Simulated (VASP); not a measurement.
# BeH2: band edges, masses and strain, part 4 of 10

Wanted: where the band edges of BeH2 lie, how heavy the carriers are and how strain moves the gap. The cell is generated by rule, not measured, and may not be a known phase.

VASP 6.6.1, plane waves and PAW; the level of theory is named at each step.

So far, least gap on mesh and path (eV): step 3 (bands on a dense mesh) 3.98.

## Step 4: Dielectric tensor, Born charges and zone-centre modes (continued)

Level of this step: PBEsol; plane waves and PAW (Be, H); invented cell (VASP).

OUTCAR, selected parts (step 4):

```text
The static configuration has the point symmetry D_3d.

 Found    266 irreducible k-points:

   k-points           NKPTS =    266   k-points in BZ     NKDIM =    266   number of bands    NBANDS=      8

   NELECT =       4.0000    total number of electrons

  Total       -2.9751164     -2.9751164     -0.1462759     -0.0000000      0.0000000     -0.0000000
  in kB     -159.6637077   -159.6637077     -7.8500991     -0.0000000      0.0000000     -0.0000000
  external PRESSURE =    -109.0591715 kB  Pullay stress =       0.0000000 kB

 POSITION                                       TOTAL-FORCE (eV/Angst)
 -----------------------------------------------------------------------------------
      0.00000      0.00000      0.00000         0.000000      0.000000      0.000000
     -0.00000      1.51052      0.80395        -0.000000     -0.000000     -0.002254
      1.30815      0.75526      4.23225         0.000000      0.000000      0.002254
 -----------------------------------------------------------------------------------
    total drift:                               -0.000000      0.000000     -0.000000

 MACROSCOPIC STATIC DIELECTRIC TENSOR (including local field effects in DFT)
 ------------------------------------------------------
           5.089141     0.000000     0.000000
           0.000000     5.089141    -0.000000
           0.000000    -0.000000     2.234111
 ------------------------------------------------------

 PIEZOELECTRIC TENSOR (including local field effects)  for field in x, y, z        (C/m^2)
          XX          YY          ZZ          XY          YZ          ZX
  --------------------------------------------------------------------------------
  x     0.00000     0.00000     0.00000     0.00000     0.00000     0.00000
  y     0.00000     0.00000     0.00000     0.00000     0.00000     0.00000
  z     0.00000     0.00000     0.00000     0.00000     0.00000     0.00000

 BORN EFFECTIVE CHARGES (including local field effects) (in |e|, cummulative output)
 ---------------------------------------------------------------------------------
 ion    1
    1     2.38353     0.00000     0.00000
    2     0.00000     2.38353     0.00000
    3    -0.00000     0.00000     0.46762
 ion    2
    1    -1.19176    -0.00000     0.00000
    2    -0.00000    -1.19176     0.00000
    3     0.00000     0.00000    -0.23381
 ion    3
    1    -1.19176    -0.00000     0.00000
    2    -0.00000    -1.19176     0.00000
    3    -0.00000     0.00000    -0.23381

 Eigenvectors and eigenvalues of the dynamical matrix
 ----------------------------------------------------

   1 f  =   34.835047 THz   218.875058 2PiTHz 1161.972107 cm-1   144.066115 meV
             X         Y         Z           dx          dy          dz
      0.000000  0.000000  0.000000     0.000000    0.000000   -0.000000
     -0.000000  1.510521  0.803949     0.000000    0.000000   -0.707107
      1.308149  0.755260  4.232251    -0.000000   -0.000000    0.707107

   2 f  =   34.706800 THz   218.069256 2PiTHz 1157.694235 cm-1   143.535727 meV
             X         Y         Z           dx          dy          dz
      0.000000  0.000000  0.000000    -0.000000   -0.000000   -0.000000
     -0.000000  1.510521  0.803949    -0.582988   -0.400156   -0.000000
      1.308149  0.755260  4.232251     0.582988    0.400156    0.000000

   3 f  =   34.706800 THz   218.069256 2PiTHz 1157.694234 cm-1   143.535727 meV
             X         Y         Z           dx          dy          dz
      0.000000  0.000000  0.000000     0.000000    0.000000   -0.000000
     -0.000000  1.510521  0.803949     0.400156   -0.582988   -0.000000
      1.308149  0.755260  4.232251    -0.400156    0.582988    0.000000

   4 f  =   32.582163 THz   204.719769 2PiTHz 1086.823980 cm-1   134.748939 meV
             X         Y         Z           dx          dy          dz
      0.000000  0.000000  0.000000     0.000000   -0.000000    0.426325
     -0.000000  1.510521  0.803949    -0.000000   -0.000000   -0.639628
      1.308149  0.755260  4.232251     0.000000    0.000000   -0.639628

   5 f  =   12.543977 THz    78.816133 2PiTHz  418.422040 cm-1    51.877698 meV
             X         Y         Z           dx          dy          dz
      0.000000  0.000000  0.000000    -0.350624   -0.240664    0.000000
     -0.000000  1.510521  0.803949     0.527642    0.362168    0.000000
      1.308149  0.755260  4.232251     0.527642    0.362168    0.000000

   6 f  =   12.543977 THz    78.816133 2PiTHz  418.422040 cm-1    51.877698 meV
             X         Y         Z           dx          dy          dz
      0.000000  0.000000  0.000000    -0.240664    0.350624   -0.000000
     -0.000000  1.510521  0.803949     0.362168   -0.527642   -0.000000
      1.308149  0.755260  4.232251     0.362168   -0.527642   -0.000000

   7 f/i=    0.006306 THz     0.039624 2PiTHz    0.210359 cm-1     0.026081 meV
             X         Y         Z           dx          dy          dz
      0.000000  0.000000  0.000000    -0.000000    0.000000    0.904570
     -0.000000  1.510521  0.803949    -0.000000    0.000000    0.301457
      1.308149  0.755260  4.232251    -0.000000    0.000000    0.301457

   8 f/i=    0.012164 THz     0.076426 2PiTHz    0.405735 cm-1     0.050305 meV
             X         Y         Z           dx          dy          dz
      0.000000  0.000000  0.000000    -0.891038    0.158731   -0.000000
     -0.000000  1.510521  0.803949    -0.296052    0.052739   -0.000000
      1.308149  0.755260  4.232251    -0.296052    0.052739   -0.000000

   9 f/i=    0.012164 THz     0.076426 2PiTHz    0.405735 cm-1     0.050305 meV
             X         Y         Z           dx          dy          dz
      0.000000  0.000000  0.000000    -0.158731   -0.891038    0.000000
     -0.000000  1.510521  0.803949    -0.052739   -0.296052    0.000000
      1.308149  0.755260  4.232251    -0.052739   -0.296052    0.000000

 MACROSCOPIC STATIC DIELECTRIC TENSOR IONIC CONTRIBUTION
 ------------------------------------------------------
          32.756299     0.000000     0.000000
           0.000000    32.756299     0.000000
           0.000000     0.000000     0.186326
 ------------------------------------------------------

 ELASTIC MODULI CONTR FROM IONIC RELAXATION (kBar)
 Direction    XX          YY          ZZ          XY          YZ          ZX
 --------------------------------------------------------------------------------
 XX        -131.8189      5.9070   -149.1582     -0.0000   -153.6504     -0.0000
 YY           5.9070   -131.8189   -149.1582     -0.0000    153.6504      0.0000
 ZZ        -149.1582   -149.1582   -353.3925     -0.0000      0.0000      0.0000
 XY          -0.0000     -0.0000     -0.0000    -68.8629      0.0000   -153.7112
 YZ        -153.6504    153.6504      0.0000      0.0000   -342.8322     -0.0000
 ZX          -0.0000      0.0000      0.0000   -153.7112     -0.0000   -343.1037
 --------------------------------------------------------------------------------

 PIEZOELECTRIC TENSOR IONIC CONTR  for field in x, y, z        (C/m^2)
          XX          YY          ZZ          XY          YZ          ZX
  --------------------------------------------------------------------------------
  x     0.00000     0.00000     0.00000     0.00000    -0.00000     0.00000
  y    -0.00000     0.00000    -0.00000     0.00000    -0.00000     0.00000
  z     0.00000     0.00000     0.00000    -0.00000    -0.00000    -0.00000

[... 7 parts as in an earlier step ...]

[... 1 further part left out ...]
```

Energies printed during the response cycles are not total energies of the cell.

This step gave:

| Quantity | Value |
| --- | --- |
| bands | 8 |
| pressure of the cell | -10.91 GPa |
| largest force of the cell | 0.002254 eV/Å |
| Fermi energy | -1.933 eV |
| valence top at k | 0.2222, 0.2222, 0 |
| conduction bottom at k | 0.3889, 0, 0.375 |
| gap on the k-mesh | 4.002 eV |
| least direct gap on the k-mesh | 4.224 eV |

Electronic dielectric tensor with local fields:

```
5.09 0.00 0.00
0.00 5.09 0.00
0.00 0.00 2.23
```

Ionic part of the static dielectric tensor:

```
32.76  0.00  0.00
 0.00 32.76  0.00
 0.00  0.00  0.19
```

Born effective charge (e), principal values of the symmetric part by kind of site:

```csv
atom,atoms with these values,low,middle,high,mean
Be1,1,0.47,2.38,2.38,1.74
H2,2,-1.19,-1.19,-0.23,-0.87
```

In full for Be1:

```
2.38 0.00 0.00
0.00 2.38 0.00
0.00 0.00 0.47
```

Lines of the infrared spectrum (strongest = 100):

```csv
position (cm⁻¹),lines merged,"squared mode dipole, relative"
418,2,100
1087,1,1.9
1158,2,0.0
1162,1,0.0
```

Transverse limit, no LO-TO splitting. Modes at Γ, with each element's share of the kinetic energy:

```csv
mode,frequency (cm⁻¹),symmetry,IR,Be %,H %
1,-0.4,acoustic,2.2e-5,82,18
2,-0.4,acoustic,2.2e-5,82,18
3,-0.2,acoustic,2.5e-7,82,18
4,418.4,Eu,3.4,18,82
5,418.4,Eu,3.4,18,82
6,1086.8,A2u,0.13,18,82
7,1157.7,Eg,0,0,100
8,1157.7,Eg,0,0,100
9,1162.0,A1g,0,0,100
```

Displacements in mode 4 (418.4 cm⁻¹), the largest set to 1:
```
Be1 -0.15  0.22  0.00
H2   0.69 -1.00  0.00
H3   0.69 -1.00  0.00
```

Displacements in mode 9 (1162.0 cm⁻¹), the largest set to 1:
```
Be1  0.00  0.00  0.00
H2   0.00  0.00 -1.00
H3   0.00  0.00  1.00
```

## Step 5: Bands on the mesh of the strain series

The unstrained gap is taken on the mesh of the strained cells, so that mesh errors cancel.

INCAR

```
SYSTEM = BeH2
PREC = Accurate
ENCUT = 400
EDIFF = 1E-06
NELM = 100
ISMEAR = 0
SIGMA = 0.02
LREAL = .FALSE.
ALGO = Normal
GGA = PS
NBANDS = 15
LORBIT = 11
LWAVE = .FALSE.
LCHARG = .FALSE.
KPAR = 4
ISIF = 2
```

POSCAR

```
BeH2
1.0
    2.6162989530      0.0000000000      0.0000000000
   -1.3081494760      2.2657813570      0.0000000000
    0.0000000000      0.0000000000      5.0362000000
Be H
1 2
Direct
    0.0000000000      0.0000000000      0.0000000000
    0.3333333330      0.6666666670      0.1596339806
    0.6666666670      0.3333333330      0.8403660194
```

KPOINTS

```
Automatic mesh
0
Gamma
12 12 6
0 0 0
```

KPOINTS_OPT

```
Line mode
16
Line-mode
Reciprocal
  0.00000000   0.00000000   0.00000000 GAMMA
  0.50000000   0.00000000   0.00000000 M

  0.50000000   0.00000000   0.00000000 M
  0.33333333   0.33333333   0.00000000 K

  0.33333333   0.33333333   0.00000000 K
  0.00000000   0.00000000   0.00000000 GAMMA

  0.00000000   0.00000000   0.00000000 GAMMA
  0.00000000   0.00000000   0.50000000 A

  0.00000000   0.00000000   0.50000000 A
  0.50000000   0.00000000   0.50000000 L

  0.50000000   0.00000000   0.50000000 L
  0.33333333   0.33333333   0.50000000 H

  0.33333333   0.33333333   0.50000000 H
  0.00000000   0.00000000   0.50000000 A

  0.50000000   0.00000000   0.50000000 L
  0.50000000   0.00000000   0.00000000 M

  0.33333333   0.33333333   0.00000000 K
  0.33333333   0.33333333   0.50000000 H
```

PAW data sets: Be and H (PBE family, release 64).

On the command line:

```
mpirun -np 4 vasp_std
```

What it wrote:

```text
[... set-up lines as in an earlier step ...]
 entering main loop
       N       E                     dE             d eps       ncg     rms          rms(c)
DAV:   1    -0.326463231654E+01   -0.32646E+01   -0.13350E+03  3024   0.164E+02
DAV:   2    -0.103336174413E+02   -0.70690E+01   -0.69231E+01  4125   0.426E+01
DAV:   3    -0.104891648736E+02   -0.15555E+00   -0.15546E+00  3644   0.457E+00
DAV:   4    -0.104893441245E+02   -0.17925E-03   -0.17925E-03  3763   0.177E-01
DAV:   5    -0.104893443575E+02   -0.23307E-06   -0.23305E-06  3714   0.624E-03    0.337E+00
DAV:   6    -0.102248360281E+02    0.26451E+00   -0.14818E-01  3525   0.880E-01    0.182E+00
DAV:   7    -0.101070804403E+02    0.11776E+00   -0.25493E-01  3686   0.123E+00    0.246E-01
DAV:   8    -0.101111065896E+02   -0.40261E-02   -0.67601E-03  3343   0.251E-01    0.677E-02
DAV:   9    -0.101113884621E+02   -0.28187E-03   -0.36310E-04  3868   0.623E-02    0.301E-02
DAV:  10    -0.101115825018E+02   -0.19404E-03   -0.22587E-04  3392   0.365E-02    0.644E-03
DAV:  11    -0.101115861550E+02   -0.36532E-05   -0.52312E-06  3994   0.731E-03    0.433E-03
DAV:  12    -0.101115875385E+02   -0.13836E-05   -0.16942E-06  3462   0.425E-03    0.412E-04
DAV:  13    -0.101115875216E+02    0.16986E-07   -0.21115E-08  2900   0.638E-04
   1 F= -.10111588E+02 E0= -.10111588E+02  d E =-.196585E-11
 Start KPOINTS_OPT (optional k-point list driver)
k-point batch [1-100\144]
       N       E                     dE             ncg
DAV:   1    -0.151916009006E+04   -0.12481E+05     3008
DAV:   2    -0.213917075866E+04   -0.62001E+03     4069
DAV:   3    -0.215239956497E+04   -0.13229E+02     3686
DAV:   4    -0.215241281257E+04   -0.13248E-01     3764
DAV:   5    -0.215241282729E+04   -0.14717E-04     3757
DAV:   6    -0.215241282732E+04   -0.28063E-07     3252
k-point batch [101-144\144]
       N       E                     dE             ncg
DAV:   1     0.488685694370E+04   -0.71016E+04     1320
DAV:   2     0.458017652514E+04   -0.30668E+03     1743
DAV:   3     0.457419867847E+04   -0.59778E+01     1635
DAV:   4     0.457419312086E+04   -0.55576E-02     1684
DAV:   5     0.457419311488E+04   -0.59767E-05     1691
DAV:   6     0.457419311487E+04   -0.96297E-08     1326
```

Wall time 11 s (4 MPI ranks of AMD EPYC 7R43, shared host); peak memory 0.54 GiB; 40 s of CPU time.

Parts of OUTCAR (step 5):

```text
   k-points           NKPTS =    100   k-points in BZ     NKDIM =    100   number of bands    NBANDS=     15

   NELECT =       4.0000    total number of electrons

 E-fermi :  -2.0732

 k-point     2 :       0.0833    0.0000    0.0000
  band No.  band energies     occupation
      1      -9.7789      2.00000
      2      -4.4686      2.00000
      3       3.3408      0.00000
      4      10.7378      0.00000
      5      11.3311      0.00000
      6      12.7756      0.00000
      7      15.4008      0.00000
    ...

  Total       -2.9750431     -2.9750431     -0.1462716     -0.0000000      0.0000000     -0.0000000
  in kB     -159.6597724   -159.6597724     -7.8498649     -0.0000000      0.0000000     -0.0000000
  external PRESSURE =    -109.0564699 kB  Pullay stress =       0.0000000 kB

 POSITION                                       TOTAL-FORCE (eV/Angst)
 -----------------------------------------------------------------------------------
      0.00000      0.00000      0.00000         0.000000      0.000000      0.000000
     -0.00000      1.51052      0.80395        -0.000000      0.000000     -0.002322
      1.30815      0.75526      4.23225        -0.000000      0.000000      0.002322
 -----------------------------------------------------------------------------------
    total drift:                               -0.000000      0.000000     -0.000000

  FREE ENERGIE OF THE ION-ELECTRON SYSTEM (eV)
  ---------------------------------------------------
  free  energy   TOTEN  =       -10.1115875216 eV

  energy  without entropy=      -10.1115875216  energy(sigma->0) =      -10.11158752

[... 9 parts as in an earlier step ...]

[... 7 further parts left out ...]
```

Numbers from this step:

- bands: 15
- irreducible k-points: 100
- Fermi energy: -2.073 eV
- least gap on mesh and path: 3.969 eV
- least direct gap on mesh and path: 4.204 eV
- conduction bottom at k: 0.4167, 0, 0.3333
- least direct gap at k: 0.4167, 0, 0.3333

The electronic bands at the labelled points (eV, zero at the valence-band top; v1 is the highest filled band, c1 the lowest empty one):

```csv
point,v2,v1,c1,c2,c3,c4
Γ,-7.86,-2.57,5.24,13.88,13.88,15.60
0.53 of the way,-6.32,-0.97,6.26,7.73,11.17,11.85
M,-3.80,-0.57,5.44,5.65,9.86,11.47
0.53 of the way,-3.19,-0.71,5.64,6.08,7.78,11.52
K,-1.77,-1.77,4.99,7.36,8.38,8.38
0.47 of the way,-5.82,-0.54,6.49,7.03,9.09,13.17
Γ,-7.86,-2.57,5.24,13.88,13.88,15.60
0.47 of the way,-7.82,-2.82,6.20,13.58,13.89,13.89
A,-7.75,-3.11,8.35,10.33,13.89,13.89
0.47 of the way,-6.58,-1.79,7.42,10.15,11.56,11.74
L,-3.75,-0.53,4.89,5.25,9.88,13.90
0.47 of the way,-3.29,-0.63,5.39,5.51,7.74,12.22
H,-1.73,-1.73,5.22,6.88,7.75,7.75
0.47 of the way,-5.73,-0.94,6.18,8.11,11.35,12.01
A,-7.75,-3.11,8.35,10.33,13.89,13.89
jump to L,-3.75,-0.53,4.89,5.25,9.88,13.90
0.53 of the way,-3.78,-0.55,5.15,5.49,9.87,12.25
M,-3.80,-0.57,5.44,5.65,9.86,11.47
jump to K,-1.77,-1.77,4.99,7.36,8.38,8.38
0.47 of the way,-1.75,-1.75,5.08,7.15,8.07,8.07
H,-1.73,-1.73,5.22,6.88,7.75,7.75
```

Of the projections kept (Be, H), the largest for each band there; the rest of the weight can lie on other orbitals:

```csv
point,v2,v1,c1,c2,c3,c4
Γ,Be 0.57,H 0.59,Be 0.76,Be 0.98,Be 0.98,H 0.79
M,Be 0.50,H 0.60,Be 0.86,Be 0.53,Be 0.94,Be 0.75
K,H 0.58,H 0.58,Be 0.95,Be 0.96,H 0.56,H 0.56
Γ,Be 0.57,H 0.59,Be 0.76,Be 0.98,Be 0.98,H 0.79
A,Be 0.57,H 0.60,H 0.53,Be 0.60,Be 0.98,Be 0.98
L,Be 0.50,H 0.62,Be 0.86,Be 0.61,Be 0.94,H 0.52
```

The electronic bands as a text plot (rows in eV, shown from -7.9 to 7.7 only):

```
    7.4 |    +      ++            +      +   +++             ++
    6.8 |             +  +++     +     +  +    +   +           ++
    6.1 |  +++  +  ++  ++   +                 + + + +
    5.5 |++      ++++  +++   ++++          +++++++        +++   +
    4.8 |     + +    ++                 +  ++     ++      +  +++
    4.2 |      +                         ++
    3.5 |
    2.9 |
    2.2 |
    1.6 |
    0.9 |
    0.3 |               *
   -0.4 |     ******     **             ******    **      ***
   -1.0 |    *      * **   *                  ****  *
   -1.7 |  **        *      *          *             *       ****
   -2.3 |**          **      ***      *        **     *
   -3.0 |           *  *        ******       **  *     ***
   -3.6 |       ****                       **             ***
   -4.3 |               *                **       *
   -4.9 |      *                                   *
   -5.6 |     *          **             *           *
   -6.2 |    *                         *
   -6.9 |   *              **         *              **
   -7.5 |***                 *********                 ***
         Γ       M   K         Γ   A       L    H       A|L M|K H
```

The path shows an indirect gap of 4.01 eV (valence top between K and Γ, conduction bottom between A and L). The least direct gap is 4.30 eV.

(Continued in part 5 of 10.)

[Lines on the potential files, build, host, timing and source positions are cut from VASP's logs without a mark.]

[Logs are printed without paths, hosts, clocks, repeated set-up lines and the standing remarks that a program may print on its own settings, such as how far it seeks lower states.]

[Hosts, paths, dates, database ids (printed as entryN), source tags and the programs' standing remarks are cut or masked in the printed files.]

[In band tables of VASP the shares of atoms and orbitals are scaled to a sum of 1 inside the atoms' spheres.]
